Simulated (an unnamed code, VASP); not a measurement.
## Cross-check of GeS between VASP and the unnamed code

Aim: how closely do two programs agree when they are given the same cell, functional and k mesh? The structure shown is the start of the unnamed-code relaxation below; VASP solves that cell, so the two are compared at the walk's first step.

Calculated with the unnamed code; plane waves, with VASP 6.6.1 beside it; LDA.

### Step 1. The structure

The cell holds 4 atoms: 2 Ge and 2 S. Cell: a = 4.031 Å, b = 3.359 Å, c = 31.700 Å, α = 90.0°, β = 90.0°, γ = 90.0°. Vacuum lies along c.

### Step 2. The unnamed code: relaxation, LDA

The unnamed code runs on its default PAW (the set named soft_2) files.

The two programs are compared at the cell with which this relaxation starts, whose forces are those of its first step.

File input.yaml:

```yaml
crystal:
  lattice:
    - [4.03087671, 0.0, 0.0]
    - [0.0, 3.359063925, 0.0]
    - [0.0, 0.0, 31.7]
  atoms:
    - { symbol: Ge, position: [0.1, 0.0, 0.5353213873] }
    - { symbol: S, position: [0.5, 0.5, 0.5296699653] }
    - { symbol: Ge, position: [0.6, 0.5, 0.4646786127] }
    - { symbol: S, position: [0.0, 0.0, 0.4703300347] }
  periodic: [true, true, false]
kpoints:
  mp_grid: { grid: [6, 6, 1] }
hamiltonian:
  xc: lda
scf:
  occupations: { method: fermi_dirac, width: 0.02 }
relax:
  f_tol: 0.01
  max_steps: 100
  cell: {}
```

Command:

```
> dft run input.yaml --threads 3 --pin off --max-ram 92160MiB --backend cuda --devices 1 --max-vram 13GiB --events-out ev --progress --plain --runs-dir out
```

Numbers of over 12 decimals in the logs are rounded to 6 here.

Log:

```text
GPUs: using 1 of 1 available (devices: 1).
Engine: dft, x86_64-unknown-linux-gnu
Pseudopotentials: kind: paw
Pseudopotential: Ge, paw, valence charge 14, recommended cutoff 420 eV (normal), Ge.paw
Pseudopotential: S, paw, valence charge 6, recommended cutoff 420 eV (normal), S.paw
Functional definition: SPW92
  exchange = slater_x
  correlation = pw_c
device memory: the entry about to start is reckoned to put 2.3 GiB on a device that reports 25.6 GiB free (of which the cap on the GPU budget leaves the run 13.0 GiB)
GPU FFT provider: cuFFT
GPU libraries: cuBLAS 13.8.2, cuFFT 12.4.0, cuSOLVER 12.3.4
Crystal: 4 atoms, lattice volume = 429.217 Å³
Basis set: ecut = 420 eV, 8423 PW (Γ)
Bands: 24, of which v1, the nominal top of the filled ones, is band 20 counted from 1 (19 counted from 0)
Symmetry: 4 space group operations
Space group: Pmn21 (ITA 31), of the structure as read, at distance tolerance 7.5e-5 Å
k-points: 16 of 36 (time reversal used)
Non-local potential: Ge, projectors of the file, l = 0: 2, l = 1: 2, l = 2: 3, l = 3: 1
Non-local potential: S, projectors of the file, l = 0: 2, l = 1: 2, l = 2: 2
PAW form: soft (Blöchl's): semilocal exchange-correlation on the pseudo side does not see the compensation charge
PAW frozen core: Ge, regenerated for the run's functional, and the local potential with it (the file was generated under x = pbe(κ = 0.804, μ = 0.219515), c = pbe(β = 0.066725))
PAW frozen core: S, regenerated for the run's functional, and the local potential with it (the file was generated under x = pbe(κ = 0.804, μ = 0.219515), c = pbe(β = 0.066725))
PAW one-centre angular grid: Ge, 590 points (default); XC on 64 Gauss nodes
PAW one-centre angular grid: S, 110 points (default); XC on 64 Gauss nodes
Initial density: superposition of atomic densities (neutral atoms: chi_scale 0, normalization atom), corrected by the library's trained network
Initial wavefunctions: pseudopotential atomic-orbital guess
GPU buffer pool allocated for 139968 grid points (all kernels)
GPU transforms: local potential and band sums: pruned to the plane-wave sphere, on 27×24×216
Functional: x = slater, c = lda
SCF iter   1: F=—  HF=-10170.163946 eV  |F-HF|=—  |Δ(HF+E_count)|=         —  Δρ=3.00e-3  dr2=5.62e-2  ethr=1.77e-3  ⟨swp⟩=13.8  Hψ=2933  notcnv=0
preconditioner: auto → Resta (q_TF=auto, 1.837 Å⁻¹)  ε∞=1.4  [insulator: Δε(μ)=0.670 eV  Ē_g=18.756 eV  σ=0.020 eV  W_gap=1.00  n_scr=36 (ndim 8)  ℏωp=11.3 eV  f_vac=0.799  D(μ)=0.00/eV (n_scr^D=0)  ε∞_Penn≈1.4  vacuum switching on, ρ_ref=2.6e-2 e/Å³]
SCF iter   2: F=—  HF=-10170.147540 eV  |F-HF|=—  |Δ(HF+E_count)|=   1.64e-2  Δρ=1.18e-3  dr2=4.30e-3  ethr=1.40e-4  ⟨swp⟩=4.2  Hψ=960  notcnv=0
SCF iter   3: F=—  HF=-10170.147045 eV  |F-HF|=—  |Δ(HF+E_count)|=   4.95e-4  Δρ=5.04e-4  dr2=6.16e-4  ethr=1.08e-5  ⟨swp⟩=2.8  Hψ=846  notcnv=0
SCF iter   4: F=—  HF=-10170.147052 eV  |F-HF|=—  |Δ(HF+E_count)|=   6.72e-6  Δρ=1.27e-4  dr2=4.82e-5  ethr=1.54e-6  ⟨swp⟩=3.1  Hψ=710  notcnv=0
SCF iter   5: F=—  HF=-10170.147159 eV  |F-HF|=—  |Δ(HF+E_count)|=   1.07e-4  Δρ=2.90e-5  dr2=3.71e-6  ethr=1.21e-7  ⟨swp⟩=3.6  Hψ=813  notcnv=0
SCF iter   6: F=—  HF=-10170.147159 eV  |F-HF|=—  |Δ(HF+E_count)|=   5.36e-7  Δρ=8.53e-6  dr2=2.84e-7  ethr=9.28e-9  ⟨swp⟩=3.0  Hψ=806  notcnv=0
SCF iter   7: F=-10170.147160 eV  HF=-10170.147160 eV  |F-HF|=8.75e-10  |Δ(HF+E_count)|=   3.85e-8  Δρ=2.48e-6  dr2=1.83e-8  ethr=2.50e-10  ⟨swp⟩=7.0  Hψ=1952  notcnv=0
SCF 1 converged in 7 iterations: F = -10170.147160 eV  dr2 = 1.83e-8
  greatest PAW one-centre occupation: 0.999 electrons in one spin orbital (limit 2), on the Ge atom at site 2 (counted from 0), in its partial waves of l = 2
relax step   1: F+E_penalty+E_count = -10170.14715953 eV  Δ(F+E_penalty+E_count) = +0.000e0 eV  max|allowed force component| = 3.433e0 eV/Å  Δτ_max = 0.0000 Å  P = +7.815 N/m  Ω = 429.217 Å³  fix = [c, alpha, beta]  reactions: c +0.000 N/m  (7 SCF iters, dr2 threshold 1.00e-7 eV, accepted)
[...]
relax step   9: F+E_penalty+E_count = -10171.22716709 eV  Δ(F+E_penalty+E_count) = -2.962e-3 eV  max|allowed force component| = 2.904e-3 eV/Å  Δτ_max = 0.0000 Å  P = +0.063 N/m  Ω = 466.117 Å³  fix = [c, alpha, beta]  reactions: c +0.000 N/m  stress off target by 1.11e-1 N/m on what of the cell is left free  SCF on the basis re-selected at this cell (its energy is not comparable with the rows above)  (8 SCF iters)
[...]
relax step  10: F+E_penalty+E_count = -10171.22728514 eV  Δ(F+E_penalty+E_count) = -1.181e-4 eV  max|allowed force component| = 2.376e-3 eV/Å  Δτ_max = 0.0029 Å  P = +0.018 N/m  Ω = 466.290 Å³  energy of the carried Pulay correction = -4.474e-6 eV  fix = [c, alpha, beta]  reactions: c +0.000 N/m  (5 SCF iters, dr2 threshold 2.06e-8 eV, accepted)
[...]
relax step  11: F+E_penalty+E_count = -10171.22729032 eV  Δ(F+E_penalty+E_count) = -5.182e-6 eV  max|allowed force component| = 2.365e-3 eV/Å  Δτ_max = 0.0000 Å  P = +0.018 N/m  Ω = 466.290 Å³  fix = [c, alpha, beta]  reactions: c +0.000 N/m  stress off target by 2.19e-2 N/m on what of the cell is left free  SCF on the basis re-selected at this cell (its energy is not comparable with the rows above)  (7 SCF iters)
basis re-selected at this cell: Δ(F+E_penalty+E_count) = -5.182e-6 eV, ΔP = -0.000 N/m vs the last step (what re-selecting the basis moved, of the pressure what is left beyond the Pulay correction that the steps carried, after the strain that the cell walked since its last selection, with what the two solves' SCF thresholds leave and, on support functions, any second-order correction that the steps lacked; it is no m [...]
SCF converged after 7 iterations
Free energy (F): -10171.227290 eV
Harris-Foulkes:  -10171.227290 eV  (|F-HF|=3.46e-11)
Internal energy: -10171.227290 eV  (E = F + TS)
E sigma→0 (E₀):  -10171.227290 eV
Fermi energy:    -4.055509 eV
--- Per-component energies (eV) ---
  E_band       = -799.405956
  E_kinetic    = 435.047340
  E_local      = -68658.678663  (includes V_loc(G=0)·N_el)
  E_nonlocal   = 893.672665
  E_hartree    = 33730.632788
  E_xc         = -342.583253
  E_vxc        = -304.908297  (∫ρ·V_xc dr)
  E_paw        = -5009.874820  (= ΣΔE_a)
  E_vpaw       = -625.805141  (= ΣTr[D̂ρ^β])
  E_aug_tail   = 0.000599  (compensation charges beyond the density's cutoff)
  E_ewald      = 28776.433005
  E_core_change = 4.123048  (= ΣΔE_core)
  E_smearing   = -0.000000  (= −TS)
  E_closure    = -0.000000  (closes the sum)
  Σ components = -10171.227290   (vs F -10171.227290, Δ=0.00e0)
--- Forces (eV/Å), atoms counted from 1 ---
  atom   1  Ge    -0.00126294     0.00000000     0.00236517
  atom   2  S      0.00125326     0.00000000    -0.00199708
  atom   3  Ge    -0.00126294     0.00000000    -0.00236517
  atom   4  S      0.00125326     0.00000000     0.00199708
  max |Σ_I F_I| component: 1.94e-5 eV/Å
--- 2D stress c σ (N/m, compression-positive) ---
        0.014174      -0.000000       0.000000
       -0.000000       0.021860       0.000000
        0.000000       0.000000       0.000000
  P = ½ c Tr σ = 0.0180 N/m
--- Band table (eV; the first three rows and the last of 16) ---
  k-point 0: bands = [... 16 lower, -8.5755, -6.9972, -6.9647, -5.2859, -3.3055, -2.0603, -0.9301, -0.5513]
  k-point 1: bands = [... 16 lower, -8.3279, -7.0639, -6.2146, -5.4135, -3.1824, -1.7074, -1.2393, -1.0602]
  k-point 2: bands = [... 16 lower, -7.7581, -6.9348, -5.8444, -5.3423, -3.2580, -2.6112, -2.5016, -1.6871]
  k-point 15: bands = [... 16 lower, -9.0567, -9.0567, -6.7777, -6.7777, -1.2558, -1.2558, 0.5803, 0.5803]
--- Relaxed structure (9 steps of the walk, 8 accepted, 2 SCFs on fresh bases) ---
  F+E_penalty+E_count = -10171.22729032 eV   max|allowed force component| = 2.365e-3 eV/Å   (the final SCF, on the basis selected at the relaxed cell)
  cell:  # Å, volume = 466.2901 Å³
    - [3.969742, -1.96767040827928e-17, 0]
    - [-1.6397253402327334e-17, 3.705396, 0]
    - [0, 0, 31.7]
  atoms:
    - { symbol: Ge, position: [0.091426, 5.711747798384271e-19, 0.537882] }
    - { symbol: S, position: [0.508574, 0.5, 0.535993] }
    - { symbol: Ge, position: [0.591426, 0.5, 0.462118] }
    - { symbol: S, position: [0.00857448, -5.711747798384211e-19, 0.464007] }
```

Run time: 36 s. Hardware: 1 × NVIDIA H100 80GB HBM3 (shared by up to 6 runs) with 3 threads of AMD EPYC 7R13 (Zen 3), shared host; peak memory 1 GiB.

### Step 3. VASP: single point, LDA, start cell

The same cell, functional (in two slightly different forms), mesh and smearing now go to VASP, with its own data sets.

Lines of VASP's logs that name or quote its potential files are left out.

File INCAR:

```
SYSTEM = GeS
PREC = Accurate
ENCUT = 410
EDIFF = 1E-06
NELM = 120
ISMEAR = -1
SIGMA = 0.02
LREAL = .FALSE.
ALGO = Normal
GGA = CA
NBANDS = 26
LORBIT = 11
LWAVE = .FALSE.
LCHARG = .FALSE.
ISIF = 2
LDIPOL = .TRUE.
IDIPOL = 3
DIPOL = 0.5 0.5 0.5
LVHAR = .TRUE.
LASPH = .TRUE.
GGA_COMPAT = .FALSE.
EFERMI = MIDGAP
NELMDL = -8
```

File POSCAR:

```
GeS
1.0
    4.0308770000      0.0000000000      0.0000000000
    0.0000000000      3.3590640000      0.0000000000
    0.0000000000      0.0000000000     31.7000000000
Ge S
2 2
Direct
    0.1000000744      0.0000000000      0.5353213880
    0.5999999504      0.5000000000      0.4646786120
    0.4999998760      0.5000000000      0.5296699685
    0.0000000000      0.0000000000      0.4703300315
```

File KPOINTS:

```
Automatic mesh
0
Gamma
6 6 1
0 0 0
```

The projector-augmented-wave data sets are Ge_d and S (LDA family, release 64).

Command:

```
> mpirun -np 1 vasp_std
```

Log:

```text
[banner, memory and clock lines left out]
running    1 mpi-ranks, on    1 nodes
 distrk:  each k-point on    1 cores,    1 groups
 distr:  one band on    1 cores,    1 groups

 POSCAR found type information on POSCAR GeS
 POSCAR found :  2 types and       4 ions
 LDA part: xc-table for (Slater(with rela. corr.)+CA(PZ))
 , standard interpolation
 POSCAR, INCAR and KPOINTS ok, starting setup
 FFT: planning ... GRIDC
 FFT: planning ... GRID_SOFT
 FFT: planning ... GRID
 WAVECAR not read
 entering main loop
       N       E                     dE             d eps       ncg     rms          rms(c)
DAV:   1     0.288359335068E+03    0.28836E+03   -0.17004E+04   960   0.133E+03
DAV:   2     0.234209777791E+02   -0.26494E+03   -0.25894E+03  1164   0.282E+02
DAV:   3    -0.183033126753E+02   -0.41724E+02   -0.41395E+02  1180   0.132E+02
DAV:   4    -0.198203235566E+02   -0.15170E+01   -0.15146E+01  1044   0.320E+01
DAV:   5    -0.198755706990E+02   -0.55247E-01   -0.55233E-01  1294   0.578E+00
DAV:   6    -0.198764118003E+02   -0.84110E-03   -0.84105E-03  1252   0.617E-01
DAV:   7    -0.198764465763E+02   -0.34776E-04   -0.34776E-04  1352   0.112E-01
DAV:   8    -0.198764484256E+02   -0.18493E-05   -0.18491E-05  1222   0.237E-02    0.140E+01
DAV:   9    -0.194593884583E+02    0.41706E+00   -0.74527E-01  1194   0.514E+00    0.873E+00
DAV:  10    -0.193776921728E+02    0.81696E-01   -0.46527E-01  1186   0.409E+00    0.852E-01
DAV:  11    -0.193647206173E+02    0.12972E-01   -0.89304E-02  1046   0.218E+00    0.379E-01
DAV:  12    -0.193640477246E+02    0.67289E-03   -0.70920E-03   986   0.552E-01    0.200E-01
DAV:  13    -0.193640306363E+02    0.17088E-04   -0.13796E-03  1296   0.238E-01    0.141E-01
DAV:  14    -0.193641361997E+02   -0.10556E-03   -0.61051E-04   928   0.132E-01    0.335E-02
[...]
DAV:  20    -0.193658533051E+02   -0.69159E-04   -0.30783E-06   832   0.112E-02    0.480E-03
DAV:  21    -0.193659154464E+02   -0.62141E-04   -0.45397E-06   816   0.848E-03    0.659E-03
DAV:  22    -0.193659267277E+02   -0.11281E-04   -0.39940E-07   756   0.496E-03    0.350E-03
DAV:  23    -0.193659363884E+02   -0.96607E-05   -0.43619E-07   674   0.293E-03    0.727E-04
DAV:  24    -0.193659426599E+02   -0.62714E-05   -0.17537E-07   682   0.198E-03    0.303E-04
DAV:  25    -0.193659462826E+02   -0.36227E-05   -0.11848E-07   670   0.103E-03    0.260E-04
DAV:  26    -0.193659477500E+02   -0.14674E-05   -0.34168E-08   670   0.803E-04    0.216E-04
DAV:  27    -0.193659485188E+02   -0.76885E-06   -0.15353E-08   638   0.692E-04
   1 F= -.19365949E+02 E0= -.19365949E+02  d E =-.174586E-08
```

OUTCAR, selected parts (step 3):

```text
ion  position               nearest neighbor table
   1  0.100  0.000  0.535-   4 2.10   3 2.34   3 2.34
   2  0.600  0.500  0.465-   3 2.10   4 2.34   4 2.34
   3  0.500  0.500  0.530-   2 2.10   1 2.34   1 2.34
   4  0.000  0.000  0.470-   1 2.10   2 2.34   2 2.34

  LATTYP: Found a simple orthorhombic cell.
 ALAT       =     3.3590640000
 B/A-ratio  =     1.2000000595
 C/A-ratio  =     9.4371527306

 Subroutine GETGRP returns: Found  4 space group operations
 (whereof  2 operations were pure point group operations)

The static configuration has the point symmetry C_1h.
 The point group associated with its full space group is C_2v.

 Found     16 irreducible k-points:

   k-points           NKPTS =     16   k-points in BZ     NKDIM =     16   number of bands    NBANDS=     26

   dimension x,y,z NGX =    28 NGY =   24 NGZ =  210
   dimension x,y,z NGXF=    56 NGYF=   48 NGZF=  420

   ENCUT  =  410.0 eV  30.13 Ry    5.49 a.u.   6.65  5.55 52.34*2*pi/ulx,y,z

   NELECT =      40.0000    total number of electrons

 k-points in reciprocal lattice and weights: Automatic mesh
   0.00000000  0.00000000  0.00000000       0.028
   0.16666667  0.00000000  0.00000000       0.056
   0.33333333  0.00000000  0.00000000       0.056
   0.50000000  0.00000000  0.00000000       0.028
   0.00000000  0.16666667  0.00000000       0.056
   0.16666667  0.16666667  0.00000000       0.111
   0.33333333  0.16666667  0.00000000       0.111
   0.50000000  0.16666667  0.00000000       0.056
   0.00000000  0.33333333  0.00000000       0.056
[...]
0.33333333  0.50000000  0.00000000       0.056
   0.50000000  0.50000000  0.00000000       0.028

 dipolmoment           0.000000      0.000000     -0.000000 electrons x Angstroem

 average (electrostatic) potential at core
       1 -82.8696       2 -82.8696       3 -95.5373       4 -95.5373

 E-fermi :  -2.5243

 k-point     1 :       0.0000    0.0000    0.0000
  band No.  band energies     occupation
    ...
     16      -7.2078      2.00000
     17      -7.0730      2.00000
     18      -5.5148      2.00000
     19      -4.8307      2.00000
     20      -3.0044      2.00000
     21      -1.5079      0.00000
     22      -0.7427      0.00000
     23       0.9171      0.00000
     24       1.2712      0.00000
     25       1.5437      0.00000
    ...

 k-point     2 :       0.1667    0.0000    0.0000
  band No.  band energies     occupation
    ...
     16      -7.6631      2.00000
     17      -7.0172      2.00000
     18      -4.8629      2.00000
     19      -4.1618      2.00000
     20      -3.5168      2.00000
     21      -1.1497      0.00000
     22      -0.3806      0.00000
     23       0.1531      0.00000
     24       0.8657      0.00000
     25       1.5588      0.00000
    ...

 k-point     3 :       0.3333    0.0000    0.0000
  band No.  band energies     occupation
    ...
     16      -6.6282      2.00000
     17      -6.4832      2.00000
     18      -5.1190      2.00000
     19      -4.2471      2.00000
     20      -2.8778      2.00000
     21      -0.8595      0.00000
     22      -0.4329      0.00000
     23       0.1986      0.00000
     24       0.5042      0.00000
     25       1.7065      0.00000
    ...

  Total        6.2209380      6.8694223     13.6818868      0.0000000      0.0000000      0.0000000
  in kB       23.2214517     25.6421073     51.0716028      0.0000000      0.0000000      0.0000000
  external PRESSURE =      33.3117206 kB  Pullay stress =       0.0000000 kB

  energy-cutoff  :      410.00
  volume of cell :      429.22
      direct lattice vectors                 reciprocal lattice vectors
     4.030877000  0.000000000  0.000000000     0.248084970  0.000000000  0.000000000
     0.000000000  3.359064000  0.000000000     0.000000000  0.297701979  0.000000000
     0.000000000  0.000000000 31.700000000     0.000000000  0.000000000  0.031545741

 POSITION                                       TOTAL-FORCE (eV/Angst)
 -----------------------------------------------------------------------------------
      0.40309      0.00000     16.96969        -0.162707      0.000000      3.429453
      2.41853      1.67953     14.73031        -0.162707      0.000000     -3.429453
      2.01544      1.67953     16.79054         0.162707      0.000000      3.262685
      0.00000      0.00000     14.90946         0.162707      0.000000     -3.262685
 -----------------------------------------------------------------------------------
    total drift:                               -0.004267      0.000000      0.000051

  FREE ENERGIE OF THE ION-ELECTRON SYSTEM (eV)
  ---------------------------------------------------
  free  energy   TOTEN  =       -19.3659485188 eV

  energy  without entropy=      -19.3659485171  energy(sigma->0) =      -19.36594852

 vacuum level on the upper side and lower side of the slab         1.896         1.896

 total charge
# of ion       s       p       d       tot
------------------------------------------
    1        1.299   1.058  10.111  12.468
    2        1.299   1.058  10.111  12.468
    3        1.352   2.442   0.000   3.794
    4        1.352   2.442   0.000   3.794
--------------------------------------------------
tot          5.302   7.000  20.221  32.523

[... 3 further parts left out ...]
```

### Step 4. Comparison

Known differences besides the potentials themselves: the two LDA forms differ slightly; the unnamed code cuts the interaction across the vacuum, VASP repeats the sheet with a dipole correction (LDIPOL); the cutoff is 420 eV in the unnamed code and 410 eV in VASP; VASP's log shows a relativistic correction to its local exchange, the unnamed code's none. Total energies have different zeros and are not compared.

Forces (eV/Å; atoms numbered as in POSCAR):

```tsv
atom	unnamed code x, y, z	VASP x, y, z
Ge1	-0.147, 0.000, 3.433	-0.163, 0.000, 3.429
Ge2	-0.147, 0.000, -3.433	-0.163, 0.000, -3.429
S3	0.147, 0.000, 3.265	0.163, 0.000, 3.263
S4	0.147, 0.000, -3.265	0.163, 0.000, -3.263
```

The forces differ by 9.4 meV/Å r.m.s., which is 0.5 % of the r.m.s. force of 1.935 eV/Å (both taken over all components). Where the cell holds vacuum, a pressure given here is an average over it and none of the material.

### Step 5. What came out

```
r.m.s. force difference (single point, LDA, start cell) : 0.49 % of the r.m.s. force
```

The r.m.s. force difference is 0.49 % of the r.m.s. force (single point, LDA, start cell), within the 3 % picked in this series as the mark of a large difference. Such differences can come from data sets, numerical settings and the points named under the comparisons, not from the functional's error against experiment.

[Lines on the potential files, build, host, timing and source positions are cut from VASP's logs without a mark.]

[Logs are printed without paths, hosts, clocks, repeated set-up lines and the standing remarks that a program may print on its own settings, such as how far it seeks lower states.]

[Hosts, paths, dates, database ids (printed as entryN), source tags and the programs' standing remarks are cut or masked in the printed files.]

[VASP runs that did not converge can be left out without a line of their own.]
